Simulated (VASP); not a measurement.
A convergence study with VASP on Cd (space group no. 194 when undisturbed): one setting is varied, all else stays as given below, so the limit is that of these other settings. One atom is moved off its site, so that forces are finite.

```
Cd
1.0
    1.48553    -2.57301     0.00000
    1.48553     2.57301     0.00000
    0.00000     0.00000     5.60314
Cd
2
Direct
  0.33333   0.66667   0.25892
  0.66667   0.33333   0.75000
```

All values below come from PBE GGA, VASP's PBE PAW potentials (set 64) (plane waves; VASP 6.6.1). The tightest run used: 720 eV cut-off, 13×13×6 Γ-centred mesh, Gaussian smearing of 0.10 eV, potentials Cd.

```tsv
setting	E (eV/atom)	pressure (GPa)	largest force (eV/Å)	plane waves
ENCUT = 105	57.3421	-1767.32	1.919	118
ENCUT = 120	30.9707	-1322.44	0.734	137
ENCUT = 135	15.2847	-915.01	0.253	160
ENCUT = 150	7.6424	-602.93	0.178	189
ENCUT = 165	3.3690	-380.49	0.281	216
ENCUT = 180	1.1446	-232.78	0.024	247
ENCUT = 210	-0.4083	-75.04	0.165	313
ENCUT = 240	-0.6934	-16.96	0.116	374
```

Task: These are the cheaper rows. Estimate the results at ENCUT = 720, and how far the last row shown lies from them.

Result: 
```csv
quantity,tightest run,last row shown is off by
E (eV/atom),-0.7335,0.0401
pressure (GPa),3.68,-20.63
largest force (eV/Å),0.106,0.010
```

Left out are rungs that failed or repeat a setting and relaxations that didn't move; long series are thinned to 24 rows.

The structure is a typed Cd crystal (space group no. 194). The cell was not relaxed at this level, it is distorted from the ideal structure.
